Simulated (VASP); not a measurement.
Given:

```xyz
95
Lattice="10.1254 0.0000 0.0000 0.0000 10.1254 0.0000 0.0000 0.0000 10.1254" Properties=species:S:1:pos:R:3 pbc="T T T"
Hf     5.0697     0.0236    10.1158
Hf     7.5488     2.5319     0.0217
Hf     7.5890     0.0166     2.5457
Hf     0.0016    10.1246     0.0269
Hf     2.5078     2.5149     0.0316
Hf     5.0676     5.0979    10.0798
Hf     7.6091     7.6110     0.0139
Hf     2.5582     0.0241     2.5330
Hf     4.9052     2.6614     2.5898
Hf     7.5873     5.0551     2.4909
Hf     5.0983    10.0668     5.0662
Hf     7.5840     2.4867     5.0827
Hf     7.5935    10.1214     7.6385
Hf     0.0092     5.0479    10.1177
Hf     2.5303     7.5482     0.0426
Hf    10.1127     2.5250     2.5121
Hf     2.6548     4.8188     2.6720
Hf     5.0398     7.5830     2.4642
Hf     0.0087     0.0017     5.0871
Hf     2.5611     2.5134     5.0022
Hf     5.1163     5.1394     5.0091
Hf     7.6084     7.6128     5.0641
Hf     2.5405     0.0127     7.6277
Hf     5.0627     2.5257     7.5416
Hf     7.6056     5.0653     7.6088
Hf     0.0446     7.5817     2.5547
Hf    10.0859     5.0940     5.0695
Hf     2.4891     7.5915     5.0705
Hf     0.0200     2.5537     7.5932
Hf     2.5289     5.0528     7.5239
Hf     5.0385     7.6087     7.5958
Hf     0.0105     7.6032     7.6398
O      6.3074     1.2179     1.0721
O      8.7110     3.7785     3.6288
O      8.9375     3.7874     1.0741
O      1.3517     6.3246     3.5809
O      8.9901     1.2804     3.9672
O      1.4113     3.7247     6.5134
O      1.1787     1.3150     1.1170
O      3.8702     3.8348     1.0671
O      6.4670     6.3648     3.6227
O      6.1890     6.3329     1.0962
O      8.7449     8.8397     3.6572
O      8.9695     8.8291     1.0923
O      1.3603     1.2472     3.6557
O      3.9855     1.3240     4.0088
O      6.5097     3.7506     6.5066
O      6.0721     3.6782     3.9983
O      8.7588     6.3462     6.5083
O      8.9592     6.3523     3.9704
O      1.3901     8.8025     6.5229
O      6.1818     1.2943     6.1280
O      8.7574     3.7841     8.6796
O      9.0140     3.7670     6.1676
O      1.3940     6.3375     8.6261
O      8.9258     1.2351     9.0314
O      1.2990     3.8335     1.4007
O      1.0292     6.4862     0.9936
O      3.6794     8.8104     3.6240
O      3.8953     8.8654     1.1065
O      6.4780     1.2634     3.6345
O      1.2160     3.8047     4.0124
O      3.6921     6.3953     6.4999
O      3.8083     6.2169     3.9324
O      6.4201     8.8492     6.5062
O      6.2169     8.8155     3.9566
O      8.7069     1.3033     6.5160
O      1.1436     1.2385     6.2227
O      3.7049     3.7714     8.5670
O      3.9460     3.7722     5.9549
O      6.4296     6.3559     8.6868
O      6.2399     6.3682     6.1835
O      8.7603     8.8324     8.6965
O      8.9583     8.8769     6.2302
O      1.3835     1.3039     8.7360
O      3.8821     1.2944     9.0429
O      6.4248     3.7639     1.4264
O      6.2156     3.8002     9.0194
O      8.7135     6.3620     1.4459
O      8.9951     6.3906     9.0521
O      1.3918     8.8961     1.4716
O      1.1425     8.8278     3.9900
O      3.6773     1.2876     6.5348
O      1.1738     6.3047     6.1295
O      3.7249     8.8435     8.6906
O      3.8709     8.8501     6.1580
O      6.3992     1.3224     8.6432
O      1.1814     3.7904     9.0108
O      3.6307     6.3778     1.4290
O      3.8877     6.3373     9.0083
O      6.4283     8.8157     1.4520
O      6.2872     8.8929     9.0313
O      8.7926     1.2946     1.4738
O      1.1423     8.8298     9.0416
O      3.7170     1.2755     1.4027
```
Cell charge -1.

Level of theory: PBE GGA, VASP's PBE PAW potentials (set 64) (plane waves; VASP). Run with PREC = Normal, LREAL = Auto, ISYM = 0, NELECT = 507.0, EDIFF = 1E-5, 400 eV cut-off, 1×1×1 Γ-centred mesh, Gaussian smearing of 0.050 eV, potentials Hf O. Starting moments (MAGMOM): 95*0.0105. The cell's moment is fixed (NUPDOWN = 1).

The cell is charged, with a uniform compensating background. The supercell is sampled at Γ alone, which is coarse: total energies, pressure and levels can be off, energies of defects by several tenths of an eV.

### Question
The ions are relaxed. What does this cell relax into?

### Answer

```xyz
95
Lattice="10.1254 0.0000 0.0000 0.0000 10.1254 0.0000 0.0000 0.0000 10.1254" Properties=species:S:1:pos:R:3 pbc="T T T"
Hf     5.0660     0.0115    10.1181
Hf     7.5783     2.5314    10.1022
Hf     7.5782     0.0387     2.5007
Hf     0.0312     0.0289     0.0552
Hf     2.5490     2.5558    10.0877
Hf     5.0223     5.0511    10.0962
Hf     7.5854     7.5867     0.0618
Hf     2.5900     0.0782     2.5166
Hf     4.9069     2.6926     2.6875
Hf     7.5234     4.9978     2.4901
Hf     5.0677    10.1152     5.0551
Hf     7.5948     2.5101     5.0552
Hf     7.6017    10.1031     7.6337
Hf    10.1239     5.0699     0.0154
Hf     2.5235     7.6062     0.0328
Hf     0.0514     2.5939     2.5194
Hf     2.6991     4.9116     2.6928
Hf     5.0236     7.5532     2.5184
Hf    10.0840    10.1054     5.0252
Hf     2.4891     2.4899     5.0860
Hf     5.1132     5.0992     5.0738
Hf     7.6150     7.6239     5.0111
Hf     2.4976    10.0986     7.5948
Hf     5.0607     2.5357     7.5413
Hf     7.6006     5.1020     7.6029
Hf     0.0193     7.5850     2.5177
Hf    10.1161     5.0817     5.0467
Hf     2.5007     7.5968     5.0288
Hf    10.0974     2.5132     7.5937
Hf     2.5145     5.0886     7.5607
Hf     5.0729     7.6181     7.5941
Hf    10.1067     7.6021     7.6298
O      6.5579     1.0386     0.9088
O      8.8703     3.8421     3.5636
O      8.8542     3.7826     1.0314
O      1.3178     6.3329     3.5168
O      8.8720     1.2993     4.0181
O      1.3146     3.7223     6.5803
O      1.3371     1.3504     1.0613
O      3.7889     3.7940     1.1064
O      6.3692     6.3380     3.5837
O      6.2437     6.2598     1.0519
O      8.8382     8.8900     3.5734
O      8.8949     8.8461     1.0298
O      1.2692     1.2671     3.5897
O      3.8302     1.3087     4.0355
O      6.3470     3.8470     6.5579
O      6.3004     3.7692     4.0256
O      8.9319     6.2832     6.5584
O      8.9298     6.3940     4.0360
O      1.2888     8.7828     6.5522
O      6.2366     1.3457     6.0619
O      8.8183     3.7773     8.6185
O      8.9040     3.7627     6.0822
O      1.2462     6.2959     8.6021
O      8.8847     1.2526     9.0832
O      1.2395     3.9552     1.4971
O      1.0236     6.5678     0.9265
O      3.7709     8.8614     3.5664
O      3.8336     8.8504     1.0416
O      6.3283     1.2811     3.5243
O      1.3113     3.8288     4.0457
O      3.8683     6.2852     6.5716
O      3.8004     6.3041     4.0422
O      6.3077     8.9302     6.5511
O      6.2998     8.8540     4.0223
O      8.7795     1.2670     6.5496
O      1.1915     1.2018     6.1247
O      3.7674     3.7988     8.6065
O      3.8416     3.7613     5.9744
O      6.2837     6.2975     8.6474
O      6.3954     6.3937     6.1225
O      8.8367     8.8368     8.6655
O      8.8663     8.8425     6.1375
O      1.2864     1.2720     8.6522
O      3.8153     1.2856     9.0832
O      6.3486     3.6534     1.4682
O      6.2786     3.7727     9.0793
O      8.7386     6.3370     1.5319
O      8.8169     6.3157     9.0923
O      1.2893     8.9783     1.5204
O      1.2273     8.8435     4.0265
O      3.7306     1.2588     6.5668
O      1.3431     6.2515     6.0728
O      3.7856     8.8660     8.6320
O      3.8037     8.8329     6.0898
O      6.3207     1.2743     8.5784
O      1.2273     3.7798     9.0961
O      3.6554     6.3571     1.4922
O      3.7605     6.3308     9.0908
O      6.3741     8.7425     1.5291
O      6.3175     8.8269     9.0872
O      8.9854     1.2479     1.5224
O      1.2461     8.8643     9.0835
O      3.9398     1.2430     1.4804
```
Cell charge -1. The cell ends with 1.00 μB, on the first 30 sites 0.01 0.01 0.00 0.00 0.01 0.02 0.00 0.00 0.21 0.00 0.01 0.01 0.00 0.01 0.01 0.00 0.20 0.00 0.00 0.06 0.06 0.00 0.00 0.00 0.00 0.00 0.01 0.01 0.00 0.00 μB.

### Question
How much energy does the relaxation gain?

### Answer
The energy (σ→0) changes by -10.4 meV/atom, in 81 ionic steps.

The cell is a supercell with a defect, built from HfO2 (fluorite, the high-temperature cubic form, which is unstable at 0 K; the monoclinic form is the stable one): vac_O, charge -1. The host doesn't stay fluorite here: its oxygen columns are shifted alternately up and down along z, as in the tetragonal form, while the cell is held cubic. The energy gained is thus not that of a vacancy relaxing in ideal fluorite.
